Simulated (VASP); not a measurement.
These are r2SCAN meta-GGA, VASP's PBE PAW potentials (set 64) (plane waves; VASP) values and carry that method's errors.

VASP ran on this input.

### INCAR
```
SYSTEM = TiS2
PREC = Accurate
ENCUT = 400
EDIFF = 1E-6
NELM = 100
ALGO = Normal
LREAL = .FALSE.
LASPH = .TRUE.
ISMEAR = 1
SIGMA = 0.1
METAGGA = R2SCAN
LMIXTAU = .TRUE.
LMAXMIX = 4
LWAVE = .FALSE.
LCHARG = .FALSE.
IBRION = 2
ISIF = 3
NSW = 60
EDIFFG = -0.02
```

KPOINTS:
```
Automatic mesh
0
G
 5 5 5
```

POSCAR:
```
TiS2
1.0
  0.0000000000   4.8013097758   4.8013097758
  4.8013097758   0.0000000000   4.8013097758
  4.8013097758   4.8013097758   0.0000000000
Ti S
4 8
direct
  0.1250000000   0.1250000000   0.6250000000
  0.1250000000   0.6250000000   0.1250000000
  0.1250000000   0.1250000000   0.1250000000
  0.6250000000   0.1250000000   0.1250000000
  0.3753349237   0.3753349237   0.3753349237
  0.3760047710   0.8746650763   0.8746650763
  0.3753349237   0.3753349237   0.8739952290
  0.8746650763   0.3760047710   0.8746650763
  0.8739952290   0.3753349237   0.3753349237
  0.8746650763   0.8746650763   0.8746650763
  0.3753349237   0.8739952290   0.3753349237
  0.8746650763   0.8746650763   0.3760047710
```

POTCAR, in this order: Ti_sv S (PBE.64 set). Program: vasp_std.

Output

File OSZICAR:
```
       N       E                     dE             d eps       ncg     rms          rms(c)
DAV:   1     0.104563050342E+04    0.10456E+04   -0.40109E+04  1164   0.150E+03
DAV:   2     0.279020848519E+02   -0.10177E+04   -0.98594E+03  1182   0.479E+02
DAV:   3    -0.150644902771E+03   -0.17855E+03   -0.17104E+03  1715   0.175E+02
DAV:   4    -0.168874218469E+03   -0.18229E+02   -0.18145E+02  1712   0.518E+01
DAV:   5    -0.170155547683E+03   -0.12813E+01   -0.12806E+01  1704   0.125E+01    0.323E+01
DAV:   6    -0.141636984028E+03    0.28519E+02   -0.11442E+02  1525   0.713E+01    0.214E+01
DAV:   7    -0.133316177870E+03    0.83208E+01   -0.30830E+01  1468   0.277E+01    0.110E+01
DAV:   8    -0.131901878128E+03    0.14143E+01   -0.91392E+00  1530   0.146E+01    0.489E+00
DAV:   9    -0.132618449925E+03   -0.71657E+00   -0.30284E+00  1445   0.769E+00    0.319E+00
DAV:  10    -0.133468388417E+03   -0.84994E+00   -0.12309E+00  1406   0.589E+00    0.946E-01
DAV:  11    -0.133504038682E+03   -0.35650E-01   -0.24122E-01  1640   0.230E+00    0.993E-01
DAV:  12    -0.133524688029E+03   -0.20649E-01   -0.16869E-02  1312   0.621E-01    0.543E-01
DAV:  13    -0.133534989156E+03   -0.10301E-01   -0.30880E-02  1632   0.867E-01    0.212E-01
DAV:  14    -0.133538134404E+03   -0.31452E-02   -0.38869E-03  1568   0.358E-01    0.592E-02
DAV:  15    -0.133538262830E+03   -0.12843E-03   -0.24747E-04  1344   0.102E-01    0.441E-02
DAV:  16    -0.133538523061E+03   -0.26023E-03   -0.49463E-04  1272   0.113E-01    0.301E-02
DAV:  17    -0.133538581694E+03   -0.58633E-04   -0.88739E-05  1552   0.595E-02    0.188E-02
DAV:  18    -0.133538555692E+03    0.26002E-04   -0.12061E-05  1328   0.235E-02    0.147E-02
DAV:  19    -0.133538600811E+03   -0.45119E-04   -0.38211E-05  1432   0.262E-02    0.817E-03
DAV:  20    -0.133538605519E+03   -0.47077E-05   -0.32796E-06   984   0.109E-02    0.441E-03
DAV:  21    -0.133538605411E+03    0.10778E-06   -0.77259E-07   840   0.404E-03
   1 F= -.13353861E+03 E0= -.13353884E+03  d E =-.133539E+03
       N       E                     dE             d eps       ncg     rms          rms(c)
DAV:   1    -0.136515000602E+03   -0.29764E+01   -0.79305E+01  1284   0.695E+01    0.152E+01
DAV:   2    -0.135926174441E+03    0.58883E+00   -0.42346E+01  1414   0.402E+01    0.920E+00
DAV:   3    -0.133677549823E+03    0.22486E+01   -0.85077E+00  1484   0.134E+01    0.334E+00
DAV:   4    -0.133556937188E+03    0.12061E+00   -0.13635E+00  1405   0.408E+00    0.163E+00
DAV:   5    -0.133537714689E+03    0.19222E-01   -0.54985E-01  1709   0.345E+00    0.108E+00
DAV:   6    -0.133546401979E+03   -0.86873E-02   -0.29277E-02  1486   0.769E-01    0.784E-01
DAV:   7    -0.133560629403E+03   -0.14227E-01   -0.28001E-02  1667   0.783E-01    0.644E-01
DAV:   8    -0.133562402228E+03   -0.17728E-02   -0.56986E-02  1468   0.131E+00    0.148E-01
DAV:   9    -0.133563971398E+03   -0.15692E-02   -0.28703E-03  1503   0.245E-01    0.175E-01
DAV:  10    -0.133564034897E+03   -0.63499E-04   -0.34479E-04  1447   0.111E-01    0.107E-01
DAV:  11    -0.133564268088E+03   -0.23319E-03   -0.40870E-04  1462   0.999E-02    0.651E-02
DAV:  12    -0.133564305758E+03   -0.37670E-04   -0.16850E-04  1415   0.592E-02    0.259E-02
DAV:  13    -0.133564303917E+03    0.18408E-05   -0.20790E-05  1528   0.256E-02    0.184E-02
DAV:  14    -0.133564319956E+03   -0.16039E-04   -0.12727E-05  1200   0.207E-02    0.127E-02
DAV:  15    -0.133564321341E+03   -0.13856E-05   -0.28491E-06  1006   0.877E-03    0.625E-03
DAV:  16    -0.133564321826E+03   -0.48467E-06   -0.12177E-06   813   0.729E-03
   2 F= -.13356432E+03 E0= -.13356436E+03  d E =-.257164E-01
       N       E                     dE             d eps       ncg     rms          rms(c)
DAV:   1    -0.134213213241E+03   -0.64889E+00   -0.16772E+01  1244   0.307E+01    0.650E+00
DAV:   2    -0.133820692619E+03    0.39252E+00   -0.41893E+00  1404   0.136E+01    0.321E+00
DAV:   3    -0.133669340884E+03    0.15135E+00   -0.10722E+00  1444   0.471E+00    0.193E+00
DAV:   4    -0.133623703695E+03    0.45637E-01   -0.34568E-01  1452   0.305E+00    0.627E-01
DAV:   5    -0.133624107425E+03   -0.40373E-03   -0.40566E-02  1430   0.922E-01    0.566E-01
DAV:   6    -0.133628289419E+03   -0.41820E-02   -0.18944E-03  1411   0.207E-01    0.462E-01
DAV:   7    -0.133634816328E+03   -0.65269E-02   -0.16222E-02  1754   0.394E-01    0.168E-01
DAV:   8    -0.133635281936E+03   -0.46561E-03   -0.12608E-03  1417   0.171E-01    0.108E-01
DAV:   9    -0.133635425349E+03   -0.14341E-03   -0.28611E-04  1476   0.867E-02    0.805E-02
DAV:  10    -0.133635545872E+03   -0.12052E-03   -0.19557E-04  1235   0.769E-02    0.277E-02
DAV:  11    -0.133635555244E+03   -0.93724E-05   -0.16219E-04  1715   0.720E-02    0.167E-02
DAV:  12    -0.133635578269E+03   -0.23025E-04   -0.21539E-05  1469   0.259E-02    0.127E-02
DAV:  13    -0.133635582968E+03   -0.46986E-05   -0.10165E-06   786   0.582E-03    0.719E-03
DAV:  14    -0.133635584151E+03   -0.11825E-05   -0.23652E-06   928   0.678E-03    0.274E-03
DAV:  15    -0.133635584127E+03    0.23914E-07   -0.32084E-07   698   0.318E-03
   3 F= -.13363558E+03 E0= -.13363583E+03  d E =-.969787E-01
       N       E                     dE             d eps       ncg     rms          rms(c)
DAV:   1    -0.133716648591E+03   -0.81064E-01   -0.40655E+00  1156   0.109E+01    0.211E+00
DAV:   2    -0.133698929082E+03    0.17720E-01   -0.66345E-01  1372   0.491E+00    0.137E+00
DAV:   3    -0.133680315443E+03    0.18614E-01   -0.10206E-01  1458   0.161E+00    0.654E-01
DAV:   4    -0.133676579560E+03    0.37359E-02   -0.26370E-02  1531   0.779E-01    0.350E-01
DAV:   5    -0.133675848571E+03    0.73099E-03   -0.47810E-03  1448   0.295E-01    0.153E-01
DAV:   6    -0.133676447929E+03   -0.59936E-03   -0.73184E-04  1375   0.132E-01    0.112E-01
DAV:   7    -0.133676513480E+03   -0.65551E-04   -0.11369E-03  1584   0.992E-02    0.499E-02
DAV:   8    -0.133676625191E+03   -0.11171E-03   -0.14877E-04  1479   0.598E-02    0.261E-02
DAV:   9    -0.133676585538E+03    0.39653E-04   -0.46041E-05  1300   0.373E-02    0.182E-02
DAV:  10    -0.133676621340E+03   -0.35802E-04   -0.25906E-05  1338   0.278E-02    0.894E-03
DAV:  11    -0.133676622415E+03   -0.10747E-05   -0.59128E-06  1154   0.123E-02    0.543E-03
DAV:  12    -0.133676622622E+03   -0.20676E-06   -0.40912E-07   774   0.390E-03
   4 F= -.13367662E+03 E0= -.13367666E+03  d E =-.410385E-01
       N       E                     dE             d eps       ncg     rms          rms(c)
DAV:   1    -0.133842746226E+03   -0.16612E+00   -0.13963E+01  1156   0.202E+01    0.403E+00
DAV:   2    -0.133793846796E+03    0.48899E-01   -0.24197E+00  1380   0.939E+00    0.266E+00
DAV:   3    -0.133720377497E+03    0.73469E-01   -0.39060E-01  1464   0.315E+00    0.127E+00
DAV:   4    -0.133707121045E+03    0.13256E-01   -0.80453E-02  1523   0.136E+00    0.684E-01
DAV:   5    -0.133704487443E+03    0.26336E-02   -0.15119E-02  1440   0.541E-01    0.276E-01
DAV:   6    -0.133706634085E+03   -0.21466E-02   -0.35647E-03  1416   0.280E-01    0.200E-01
DAV:   7    -0.133706602914E+03    0.31171E-04   -0.40183E-03  1647   0.224E-01    0.124E-01
DAV:   8    -0.133707351950E+03   -0.74904E-03   -0.81554E-04  1464   0.136E-01    0.590E-02
DAV:   9    -0.133707163058E+03    0.18889E-03   -0.28205E-04  1431   0.803E-02    0.336E-02
DAV:  10    -0.133707341344E+03   -0.17829E-03   -0.75150E-05  1304   0.513E-02    0.220E-02
DAV:  11    -0.133707358687E+03   -0.17343E-04   -0.28424E-05  1535   0.267E-02    0.123E-02
DAV:  12    -0.133707361459E+03   -0.27717E-05   -0.14658E-06   830   0.827E-03    0.928E-03
DAV:  13    -0.133707362417E+03   -0.95872E-06   -0.67661E-07   788   0.513E-03
   5 F= -.13370736E+03 E0= -.13370735E+03  d E =-.717783E-01
```

File OUTCAR:
```
------------------------ aborting loop because EDIFF is reached ----------------------------------------
  FORCE on cell =-STRESS in cart. coord.  units (eV):
  Direction    XX          YY          ZZ          XY          YZ          ZX
  --------------------------------------------------------------------------------------
  Total        0.0570039      0.0570039      0.0570039      0.0000000     -0.0000000      0.0000000
  in kB        0.3877444      0.3877444      0.3877444      0.0000000     -0.0000000      0.0000000
  external PRESSURE =       0.3877444 kB  Pullay stress =       0.0000000 kB
  volume of cell :      235.54
      direct lattice vectors                 reciprocal lattice vectors
     0.000000000  4.901697270  4.901697270    -0.102005484  0.102005484  0.102005484
     4.901697270 -0.000000000  4.901697270     0.102005484 -0.102005484  0.102005484
     4.901697270  4.901697270 -0.000000000     0.102005484  0.102005484 -0.102005484
 POSITION                                       TOTAL-FORCE (eV/Angst)
 -----------------------------------------------------------------------------------
      3.67627      3.67627      1.22542        -0.000000     -0.000000     -0.000000
      3.67627      1.22542      3.67627        -0.000000     -0.000000     -0.000000
      1.22542      1.22542      1.22542        -0.000000     -0.000000     -0.000000
      1.22542      3.67627      3.67627        -0.000000     -0.000000     -0.000000
      3.65252      3.65252      3.65252        -0.003503     -0.003503     -0.003503
      8.60173      6.10337      6.10337         0.003503     -0.003503     -0.003503
      6.15088      6.15088      3.65252         0.003503      0.003503     -0.003503
      6.10337      8.60173      6.10337        -0.003503      0.003503     -0.003503
      3.65252      6.15088      6.15088        -0.003503      0.003503      0.003503
      8.60173      8.60173      8.60173         0.003503      0.003503      0.003503
      6.15088      3.65252      6.15088         0.003503     -0.003503      0.003503
      6.10337      6.10337      8.60173        -0.003503     -0.003503      0.003503
 -----------------------------------------------------------------------------------
    total drift:                                0.000000      0.000000      0.000000
  FREE ENERGIE OF THE ION-ELECTRON SYSTEM (eV)
  ---------------------------------------------------
  free  energy   TOTEN  =      -133.7073624174 eV

  energy  without entropy=     -133.7073337628  energy(sigma->0) =     -133.70735287

 reached required accuracy - stopping structural energy minimisation
```
(Selected blocks of OUTCAR.)

**CONTCAR**
```
TiS2
   1.00000000000000
     0.0000000000000000    4.9016972696870775    4.9016972696870775
     4.9016972696870775   -0.0000000000000000    4.9016972696870775
     4.9016972696870775    4.9016972696870775   -0.0000000000000000
  Ti              S
     4     8
Direct
     0.1250000000000000    0.1250000000000000    0.6250000000000000
     0.1250000000000000    0.6250000000000000    0.1250000000000000
     0.1250000000000000    0.1250000000000000    0.1250000000000000
     0.6250000000000000    0.1250000000000000    0.1250000000000000
     0.3725768283548207    0.3725768283548207    0.3725768283548207
     0.3677304849644531    0.8774231716451794    0.8774231716451794
     0.3725768283548207    0.3725768283548207    0.8822695150355468
     0.8774231716451794    0.3677304849644531    0.8774231716451794
     0.8822695150355468    0.3725768283548207    0.3725768283548207
     0.8774231716451794    0.8774231716451794    0.8774231716451794
     0.3725768283548207    0.8822695150355468    0.3725768283548207
     0.8774231716451794    0.8774231716451794    0.3677304849644531
```

Energy and stress use the plane-wave basis of the starting cell.

The structure comes from a computed database's TiS2 entry (Fd-3m); how it stands against other phases isn't given here. This run relaxes it. Symmetry was kept, so distortions that lower it aren't found. The start is the result of an earlier pass.
